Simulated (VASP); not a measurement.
These are PBEsol GGA, VASP's PBE PAW potentials (set 64) (plane waves; VASP 6.6.1) values and carry that method's errors.

A VASP calculation is set up with these files.

### INCAR
```
ALGO = Normal   ! blocked Davidson
ENCUT = 400   ! plane-wave cut-off (eV)
EDIFF = 1E-6   ! SCF stop (eV)
NSW = 60   ! most ionic steps
NELM = 100
SIGMA = 0.05   ! width (eV)
SYSTEM = Ca(MgBi)2
LASPH = .True.   ! aspherical one-centre terms
LCHARG = .False.
PREC = Accurate
LREAL = .False.
LMAXMIX = 4   ! l cut-off of mixed one-centre charges
LWAVE = .False.
IBRION = 2   ! conjugate gradients
ISIF = 3   ! ions, shape and volume
EDIFFG = -0.02   ! ionic stop
ISMEAR = 0   ! Gaussian
GGA = PS   ! PBEsol
```

**KPOINTS**
```
Automatic mesh
0
Gamma
5 5 3
0 0 0
```

POSCAR:
```
Ca(MgBi)2
1
    4.7511308056    -0.0000000000    -0.0000000000
   -2.3755654028     4.1145997847     0.0000000000
    0.0000000000     0.0000000000     7.5145514910
Ca Mg Bi
1 2 2
Direct
  1.0000000000   1.0000000000   0.0000000000
  0.6666670000   0.3333330000   0.3712738834
  0.3333330000   0.6666670000   0.6287261166
  0.3333330000   0.6666670000   0.2345302396
  0.6666670000   0.3333330000   0.7654697604
```

POTCAR, in this order: Ca_sv Mg Bi_d (PBE.64 set). Program: vasp_std.

The resulting files:

**OSZICAR**
```
       N       E                     dE             d eps       ncg     rms          rms(c)
DAV:   1     0.393157814232E+03    0.39316E+03   -0.19179E+04   624   0.144E+03
DAV:   2     0.191574402728E+02   -0.37400E+03   -0.36985E+03   632   0.414E+02
DAV:   3    -0.158719986220E+02   -0.35029E+02   -0.34608E+02   800   0.148E+02
DAV:   4    -0.175218913192E+02   -0.16499E+01   -0.16472E+01  1080   0.311E+01
DAV:   5    -0.175649889840E+02   -0.43098E-01   -0.43066E-01   896   0.415E+00    0.463E+00
DAV:   6    -0.171210030288E+02    0.44399E+00   -0.94348E-01   832   0.320E+00    0.267E+00
DAV:   7    -0.170269508245E+02    0.94052E-01   -0.42521E-01   808   0.316E+00    0.781E-01
DAV:   8    -0.170244368066E+02    0.25140E-02   -0.51212E-02   796   0.163E+00    0.187E-01
DAV:   9    -0.170246823122E+02   -0.24551E-03   -0.67545E-03   984   0.487E-01    0.871E-02
DAV:  10    -0.170247007514E+02   -0.18439E-04   -0.91289E-04   840   0.147E-01    0.220E-02
DAV:  11    -0.170246968180E+02    0.39334E-05   -0.64995E-05   832   0.511E-02    0.102E-02
DAV:  12    -0.170246983122E+02   -0.14942E-05   -0.10015E-05   742   0.177E-02    0.223E-03
DAV:  13    -0.170246984856E+02   -0.17340E-06   -0.82907E-07   488   0.797E-03
   1 F= -.17024698E+02 E0= -.17024698E+02  d E =-.170247E+02
       N       E                     dE             d eps       ncg     rms          rms(c)
DAV:   1    -0.170293409958E+02   -0.46427E-02   -0.28595E-01   738   0.356E+00    0.294E-01
DAV:   2    -0.170274335897E+02    0.19074E-02   -0.12179E-02   904   0.104E+00    0.181E-01
DAV:   3    -0.170261245077E+02    0.13091E-02   -0.34864E-03   926   0.524E-01    0.179E-02
DAV:   4    -0.170261617603E+02   -0.37253E-04   -0.49819E-04   788   0.187E-01    0.104E-02
DAV:   5    -0.170261616069E+02    0.15347E-06   -0.17471E-05   984   0.318E-02    0.467E-03
DAV:   6    -0.170261615105E+02    0.96364E-07   -0.72261E-07   478   0.701E-03
   2 F= -.17026162E+02 E0= -.17026162E+02  d E =-.146302E-02
       N       E                     dE             d eps       ncg     rms          rms(c)
DAV:   1    -0.170348289233E+02   -0.86673E-02   -0.69499E-01   742   0.554E+00    0.457E-01
DAV:   2    -0.170300864400E+02    0.47425E-02   -0.28348E-02   852   0.156E+00    0.281E-01
DAV:   3    -0.170269680377E+02    0.31184E-02   -0.88714E-03   906   0.769E-01    0.274E-02
DAV:   4    -0.170270455549E+02   -0.77517E-04   -0.11238E-03   794   0.274E-01    0.163E-02
DAV:   5    -0.170270457454E+02   -0.19049E-06   -0.44003E-05   966   0.511E-02    0.758E-03
DAV:   6    -0.170270454935E+02    0.25187E-06   -0.20252E-06   628   0.119E-02
   3 F= -.17027045E+02 E0= -.17027045E+02  d E =-.234701E-02
       N       E                     dE             d eps       ncg     rms          rms(c)
DAV:   1    -0.170266767551E+02    0.36899E-03   -0.38567E-01   704   0.379E+00    0.121E-01
DAV:   2    -0.170276855766E+02   -0.10088E-02   -0.15694E-02   740   0.911E-01    0.657E-02
DAV:   3    -0.170275834632E+02    0.10211E-03   -0.10549E-03   896   0.321E-01    0.142E-02
DAV:   4    -0.170275846537E+02   -0.11905E-05   -0.87159E-05   968   0.695E-02    0.833E-03
DAV:   5    -0.170275843450E+02    0.30872E-06   -0.29824E-06   726   0.141E-02
   4 F= -.17027584E+02 E0= -.17027584E+02  d E =-.538851E-03
       N       E                     dE             d eps       ncg     rms          rms(c)
DAV:   1    -0.170251481795E+02    0.24365E-02   -0.11363E+00   712   0.654E+00    0.207E-01
DAV:   2    -0.170281260134E+02   -0.29778E-02   -0.46082E-02   732   0.156E+00    0.112E-01
DAV:   3    -0.170278297109E+02    0.29630E-03   -0.30828E-03   902   0.547E-01    0.236E-02
DAV:   4    -0.170278347757E+02   -0.50647E-05   -0.24422E-04   968   0.115E-01    0.141E-02
DAV:   5    -0.170278350987E+02   -0.32305E-06   -0.87752E-06   904   0.229E-02
   5 F= -.17027835E+02 E0= -.17027835E+02  d E =-.789605E-03
```

File OUTCAR:
```
------------------------ aborting loop because EDIFF is reached ----------------------------------------
  FORCE on cell =-STRESS in cart. coord.  units (eV):
  Direction    XX          YY          ZZ          XY          YZ          ZX
  --------------------------------------------------------------------------------------
  Total        0.0109451      0.0109451      0.0400390      0.0000000      0.0000000      0.0000000
  in kB        0.1189458      0.1189458      0.4351222      0.0000000      0.0000000      0.0000000
  external PRESSURE =       0.2243379 kB  Pullay stress =       0.0000000 kB
  volume of cell :      147.43
      direct lattice vectors                 reciprocal lattice vectors
     4.738311463  0.000000000  0.000000000     0.211045645  0.121847266  0.000000000
    -2.369155731  4.103497910 -0.000000000     0.000000000  0.243694531  0.000000000
     0.000000000 -0.000000000  7.582358849     0.000000000  0.000000000  0.131885080
  FREE ENERGIE OF THE ION-ELECTRON SYSTEM (eV)
  ---------------------------------------------------
  free  energy   TOTEN  =       -17.0278350987 eV

  energy  without entropy=      -17.0278350987  energy(sigma->0) =      -17.02783510

 reached required accuracy - stopping structural energy minimisation
```
(Selected blocks of OUTCAR.)

### CONTCAR
```
Ca(MgBi)2
   1.00000000000000
     4.7383114626622094    0.0000000000000000    0.0000000000000000
    -2.3691557313311047    4.1034979095992368   -0.0000000000000000
     0.0000000000000000   -0.0000000000000000    7.5823588492194371
  Ca              Mg              Bi
     1     2     2
Direct
     0.0000000000000000    0.0000000000000000    0.0000000000000000
     0.6666669999999968    0.3333330000000032    0.3708175910736395
     0.3333330000000032    0.6666669999999968    0.6291824089263606
     0.3333330000000032    0.6666669999999968    0.2373830590498472
     0.6666669999999968    0.3333330000000032    0.7626169409501528
```

The structure comes from a computed database's Bi2CaMg2 entry (P-3m1); how it stands against other phases isn't given here. This run relaxes it. Symmetry was kept, so distortions that lower it aren't found. The start is the result of an earlier pass.
